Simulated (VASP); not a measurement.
# ReRh3 (Pm-3m) in VASP: single point with r2SCAN

Aim: the single point of ReRh3 with r2SCAN.

Everything below comes from runs of VASP 6.6.1. Logs are shortened: lines on timing, memory, paths and dates and some standing lists are left out, and cuts for length are marked.

### Step 1. The cell of the first run

It takes space group Pm-3m (No. 221, cubic). Conventional cell: a = 3.814 Å, b = 3.814 Å, c = 3.814 Å, α = 90.00°, β = 90.00°, γ = 90.00°. Rh (site symmetry 4/mmm) has 8 Rh at 2.70 Å and 4 Re at 2.70 Å within 3.6 Å. Within 3.6 Å of Re (site symmetry m-3m) lie 12 Rh at 2.70 Å.

### Step 2. Single point, r2SCAN

POSCAR reads:

```
ReRh3
1.0
    3.8142705319      0.0000000000      0.0000000000
    0.0000000000      3.8142705319      0.0000000000
    0.0000000000      0.0000000000      3.8142705319
Rh Re
3 1
Direct
    0.0000000000      0.5000000000      0.5000000000
    0.5000000000      0.0000000000      0.5000000000
    0.5000000000      0.5000000000      0.0000000000
    0.0000000000      0.0000000000      0.0000000000
```

INCAR.step1 reads:

```
SYSTEM = ReRh3
PREC     = Accurate       ! precision mode
ENCUT    = 580            ! plane-wave cutoff, eV
ISMEAR   = -1             ! smearing method
SIGMA    = 0.065          ! smearing width, eV
LREAL    = .FALSE.        ! projectors in reciprocal space
LASPH    = .TRUE.         ! aspherical terms in the spheres
NELM     = 120            ! most SCF steps
NBANDS   = 41             ! bands
GGA      = PE             ! functional
ALGO     = Normal         ! electronic algorithm
EDIFF    = 1E-5           ! SCF threshold, eV
LWAVE    = .TRUE.         ! write WAVECAR
LCHARG   = .FALSE.        ! write CHGCAR
GGA_COMPAT= .FALSE.
```

INCAR.step2 reads:

```
SYSTEM = ReRh3
PREC     = Accurate       ! precision mode
ENCUT    = 580            ! plane-wave cutoff, eV
EDIFF    = 1E-6           ! SCF threshold, eV
ISMEAR   = -1             ! smearing method
SIGMA    = 0.065          ! smearing width, eV
LREAL    = .FALSE.        ! projectors in reciprocal space
LASPH    = .TRUE.         ! aspherical terms in the spheres
NELM     = 120            ! most SCF steps
ALGO     = Normal         ! electronic algorithm
ISIF     = 2              ! what is computed and relaxed
LWAVE    = .FALSE.        ! write WAVECAR
LCHARG   = .TRUE.         ! write CHGCAR
METAGGA  = R2SCAN         ! meta-GGA
LMIXTAU  = .TRUE.       
LELF     = .TRUE.         ! ELF
LVHAR    = .TRUE.       
NBANDS   = 41             ! bands
ISTART   = 1            
GGA_COMPAT= .FALSE.
```

KPOINTS reads:

```
Automatic mesh
0
G
  5 5 5
  0 0 0
```

Potentials or basis: VASP PAW PBE potentials, release 64 (Rh_sv_GW, Re_sv_GW).

Command:

```
$ cat potpaw_PBE.64/Rh_sv_GW/POTCAR potpaw_PBE.64/Re_sv_GW/POTCAR > POTCAR
$ cp INCAR.step1 INCAR
$ mpirun -np 1 vasp_std > vasp.out
$ cp INCAR.step2 INCAR
$ mpirun -np 1 vasp_std > vasp.out
```

OUTCAR:

```text
SYSTEM = ReRh3
   PREC = Accurate
   ENCUT = 580
   EDIFF = 1E-6
   ISMEAR = -1
   LREAL = .FALSE.
   LASPH = .TRUE.
   NELM = 120
   ISIF = 2
   METAGGA = R2SCAN
   ISTART = 1

 ion  position               nearest neighbor table
   1  0.000  0.500  0.500-   4 2.70   4 2.70   4 2.70   4 2.70
   2  0.500  0.000  0.500-   4 2.70   4 2.70   4 2.70   4 2.70
   3  0.500  0.500  0.000-   4 2.70   4 2.70   4 2.70   4 2.70
   4  0.000  0.000  0.000-   1 2.70   2 2.70   3 2.70   1 2.70   2 2.70   1 2.70   3 2.70   1 2.70
                             2 2.70   3 2.70   2 2.70   3 2.70

  LATTYP: Found a simple cubic cell.
 ALAT       =     3.8142705319

  Lattice vectors:

 A1 = (   3.8142705319,   0.0000000000,   0.0000000000)
 A2 = (   0.0000000000,   3.8142705319,   0.0000000000)
 A3 = (   0.0000000000,   0.0000000000,   3.8142705319)

Analysis of symmetry for initial positions (statically):
=====================================================================
 Subroutine PRICEL returns:
 Original cell was already a primitive cell.

 Routine SETGRP: Setting up the symmetry group for a
 simple cubic supercell.

 Subroutine GETGRP returns: Found 48 space group operations
 (whereof 48 operations were pure point group operations)
 out of a pool of 48 trial point group operations.

The static configuration has the point symmetry O_h .

Analysis of symmetry for dynamics (positions and initial velocities):
=====================================================================
 Subroutine PRICEL returns:
 Original cell was already a primitive cell.

 Routine SETGRP: Setting up the symmetry group for a
 simple cubic supercell.

 Subroutine GETGRP returns: Found 48 space group operations
 (whereof 48 operations were pure point group operations)
 out of a pool of 48 trial point group operations.

The dynamic configuration has the point symmetry O_h .

 Subroutine INISYM returns: Found 48 space group operations
 (whereof 48 operations are pure point group operations),
 and found     1 'primitive' translations

----------------------------------------------------------------------------------------

                                     Primitive cell

  volume of cell :      55.4925

  direct lattice vectors                    reciprocal lattice vectors
     3.814270532  0.000000000  0.000000000     0.262173328  0.000000000  0.000000000
     0.000000000  3.814270532  0.000000000     0.000000000  0.262173328  0.000000000
     0.000000000  0.000000000  3.814270532     0.000000000  0.000000000  0.262173328

  length of vectors
     3.814270532  3.814270532  3.814270532     0.262173328  0.262173328  0.262173328

  position of ions in fractional coordinates (direct lattice)
     0.000000000  0.500000000  0.500000000
     0.500000000  0.000000000  0.500000000
     0.500000000  0.500000000  0.000000000
     0.000000000  0.000000000  0.000000000

  ion indices of the primitive-cell ions
   primitive index   ion index
                 1           1
                 2           2
                 3           3
                 4           4

----------------------------------------------------------------------------------------

 KPOINTS: Automatic mesh

Automatic generation of k-mesh.
 Grid dimensions read from file:
 generate k-points for:    5    5    5

 Generating k-lattice:

  Cartesian coordinates                     Fractional coordinates (reciprocal lattice)
     0.052434666  0.000000000  0.000000000     0.200000000  0.000000000  0.000000000
     0.000000000  0.052434666  0.000000000     0.000000000  0.200000000  0.000000000
     0.000000000  0.000000000  0.052434666     0.000000000  0.000000000  0.200000000

  Length of vectors
     0.052434666  0.052434666  0.052434666

  Shift w.r.t. Gamma in fractional coordinates (k-lattice)
     0.000000000  0.000000000  0.000000000

 Subroutine IBZKPT returns following result:
 ===========================================

 Found     10 irreducible k-points:

 Following reciprocal coordinates:
            Coordinates               Weight
  0.000000  0.000000  0.000000      1.000000
  0.200000  0.000000  0.000000      6.000000
  0.400000  0.000000  0.000000      6.000000
  0.200000  0.200000  0.000000     12.000000
  0.400000  0.200000  0.000000     24.000000
  0.400000  0.400000  0.000000     12.000000
  0.200000  0.200000  0.200000      8.000000
  0.400000  0.200000  0.200000     24.000000
  0.400000  0.400000  0.200000     24.000000
  0.400000  0.400000  0.400000      8.000000
   k-points           NKPTS =     10   k-points in BZ     NKDIM =     10   number of bands    NBANDS=     41
   number of dos      NEDOS =    301   number of ions     NIONS =      4
   total plane-waves  NPLWV =  27000
   dimension x,y,z NGX =    30 NGY =   30 NGZ =   30
   dimension x,y,z NGXF=    60 NGYF=   60 NGZF=   60
   ions per type =               3   1
   NGX,Y,Z   is equivalent  to a cutoff of  13.08, 13.08, 13.08 a.u.
   NGXF,Y,Z  is equivalent  to a cutoff of  26.15, 26.15, 26.15 a.u.
 SYSTEM =  ReRh3
   PREC   = accura    normal or accurate (medium, high low for compatibility)
   ISTART =      1    job   : 0-new  1-cont  2-samecut
   ICHARG =      0    charge: 1-file 2-atom 10-const
   ISPIN  =      1    spin polarized calculation?
   LNONCOLLINEAR =      F non collinear calculations
   LSORBIT =      F    spin-orbit coupling
   LASPH  =      T    aspherical Exc in radial PAW
   ENCUT  =  580.0 eV  42.63 Ry    6.53 a.u.   7.49  7.49  7.49*2*pi/ulx,y,z
   NELM   =    120;   NELMIN=  2; NELMDL=  0     # of ELM steps
   EDIFF  = 0.1E-05   stopping-criterion for ELM
   LREAL  =      F    real-space projection
   EDIFFG = 0.1E-04   stopping-criterion for IOM
   NSW    =      0    number of steps for IOM
   IBRION =     -1    ionic relax: 0-MD 1-quasi-New 2-CG
   NFREE  =      0    steps in history (QN), initial steepest desc. (CG)
   ISIF   =      2    stress and relaxation
   ISYM   =      2    0-nonsym 1-usesym 2-fastsym
   POTIM  = 0.5000    time-step for ionic-motion
   TEBEG  =    0.0;   TEEND  =   0.0 temperature during run
   PSTRESS=    0.0 pullay stress
   NELECT =      66.0000    total number of electrons
   NUPDOWN=      -1.0000    fix difference up-down
   EMIN   =  10.00;   EMAX   =-10.00  energy-range for DOS
   EFERMI =   0.00;   METHOD = LEGACY
   ISMEAR =    -1;   SIGMA  =   0.07  broadening in eV -4-tet -1-fermi 0-gaus
   EFERMI_NEDOS =   21; number of points for ismear=-14 and -15
   IALGO  =     38    algorithm
   IMIX   =      4    mixing-type and parameters
     AMIX     =   0.40;   BMIX     =  1.00
     AMIX_MAG =   1.60;   BMIX_MAG =  1.00
  volume/ion in A,a.u.               =      13.87        93.62
  Fermi-wavevector in a.u.,A,eV,Ry     =   1.734515  3.277757 40.933688  3.008541
  Thomas-Fermi vector in A             =   2.808296
   LORBIT       =      0    0 simple, 1 ext, 2 COOP (PROOUT), +10 PAW based schemes
   METAGGA = R2SCAN    functional components
   LHFCALC =     F    Hartree Fock is set to
   AEXX    =    0.0000 exact exchange contribution
   IVDW    =     0    specifies the selected vdW correction
   LEPSILON=     F    determine dielectric tensor
   LRPA    =     F    only Hartree local field effects (RPA)
 non-spin polarized calculation
  energy-cutoff  :      580.00
  volume of cell :       55.49
 maximum number of plane-waves:      1791
 NGX is ok and might be reduce to    30
   NGX = 15   NGY = 15   NGZ = 15

 number of electron      66.0000040 magnetization

 Free energy of the ion-electron system (eV)
  ---------------------------------------------------
  ext. energy  EPLUGINS =         0.00000000
  ---------------------------------------------------
  free energy    TOTEN  =      -124.06302209 eV

  energy without entropy =     -123.98793613  energy(sigma->0) =     -124.02547911

 E-fermi :  11.7323     XC(G=0): -15.4652

 val. band max:       11.7007772453   @ k =   0.4000   0.0000   0.0000
 cond. band min:      11.7631111201   @ k =   0.4000   0.4000   0.0000
 fundamental gap:      0.0623338749
 Fermi energy:        11.7322549034

 k-point     1 :       0.0000    0.0000    0.0000
  band No.  band energies     occupation
      1     -71.0266      2.00000
      2     -69.6494      2.00000
      3     -69.5355      2.00000
      4     -69.5355      2.00000
      5     -36.9434      2.00000
      6     -36.9434      2.00000
[... 33 lines left out ...]
     40      14.7484      0.00000
     41      23.7659      0.00000

 k-point     2 :       0.2000    0.0000    0.0000
  band No.  band energies     occupation
      1     -71.0254      2.00000
      2     -69.6406      2.00000
      3     -69.5454      2.00000
      4     -69.5354      2.00000
      5     -36.9129      2.00000
      6     -36.9129      2.00000
[... 33 lines left out ...]
     40      17.4108      0.00000
     41      23.6223      0.00000

 k-point     3 :       0.4000    0.0000    0.0000
  band No.  band energies     occupation
      1     -71.0236      2.00000
      2     -69.6204      2.00000
      3     -69.5676      2.00000
      4     -69.5352      2.00000
      5     -36.8462      2.00000
      6     -36.8462      2.00000
[... 33 lines left out ...]
     40      20.4160      0.00000
     41      22.8700      0.00000

 k-point     4 :       0.2000    0.2000    0.0000
  band No.  band energies     occupation
      1     -71.0245      2.00000
      2     -69.6324      2.00000
      3     -69.5491      2.00000
      4     -69.5407      2.00000
      5     -36.9179      2.00000
      6     -36.8824      2.00000
[... 209 lines left out ...]
     40      18.4272      0.00000
     41      20.6352      0.00000

 k-point     9 :       0.4000    0.4000    0.2000
  band No.  band energies     occupation
      1     -71.0217      2.00000
      2     -69.5907      2.00000
      3     -69.5710      2.00000
      4     -69.5624      2.00000
      5     -36.9374      2.00000
      6     -36.8984      2.00000
[... 33 lines left out ...]
     40      17.0613      0.00000
     41      21.1581      0.00000

 k-point    10 :       0.4000    0.4000    0.4000
  band No.  band energies     occupation
      1     -71.0213      2.00000
      2     -69.5821      2.00000
      3     -69.5708      2.00000
      4     -69.5708      2.00000
      5     -37.0100      2.00000
      6     -36.9196      2.00000
[... 33 lines left out ...]
     40      14.9737      0.00000
     41      20.1011      0.00000

------------------------ aborting loop because EDIFF is reached ----------------------------------------

  FORCE on cell =-STRESS in cart. coord.  units (eV):
  Direction    XX          YY          ZZ          XY          YZ          ZX
  --------------------------------------------------------------------------------------
  -------------------------------------------------------------------------------------
  Total       -0.5847778     -0.5847778     -0.5847778     -0.0000000     -0.0000000      0.0000000
  in kB      -16.8836748    -16.8836748    -16.8836748     -0.0000000     -0.0000000      0.0000000
  external PRESSURE =     -16.8836748 kB  Pullay stress =       0.0000000 kB

 VOLUME and BASIS-vectors are now :
 -----------------------------------------------------------------------------
  energy-cutoff  :      580.00
  volume of cell :       55.49
      direct lattice vectors                 reciprocal lattice vectors
     3.814270532  0.000000000  0.000000000     0.262173328  0.000000000  0.000000000
     0.000000000  3.814270532  0.000000000     0.000000000  0.262173328  0.000000000
     0.000000000  0.000000000  3.814270532     0.000000000  0.000000000  0.262173328

 POSITION                                       TOTAL-FORCE (eV/Angst)
 -----------------------------------------------------------------------------------
      0.00000      1.90714      1.90714         0.000000      0.000000      0.000000
      1.90714      0.00000      1.90714         0.000000      0.000000      0.000000
      1.90714      1.90714      0.00000         0.000000      0.000000      0.000000
      0.00000      0.00000      0.00000         0.000000      0.000000      0.000000
 -----------------------------------------------------------------------------------
    total drift:                                0.000000      0.000000     -0.000000

  FREE ENERGIE OF THE ION-ELECTRON SYSTEM (eV)
  ---------------------------------------------------
  free  energy   TOTEN  =      -124.0630220903 eV

  energy  without entropy=     -123.9879361343  energy(sigma->0) =     -124.02547911
```

Wall time 2.6 min (1 thread of Intel Xeon Platinum 8259CL at 2.50GHz (Skylake/Cascade Lake), shared host); peak memory 0.19 GiB.

Results:

* Free energy: -124.0630 eV
* Pressure: -1.7 GPa
* Band gap on the k mesh: zero (bands 33 and 34 overlap by 2.06 eV)

Levels at points of the mesh, in eV from the Fermi level:
```tsv
k point	band 29	band 30	band 31	band 32	band 33	band 34	band 35	band 36
(0.00, 0.00, 0.00)	0.19	0.77	0.77	0.77	1.70	1.70	2.66	2.66
```

Caveat: the PAW data sets were made with another functional, which shifts forces and pressure a little; spin-orbit coupling is left out, which moves the levels of the heavy elements.
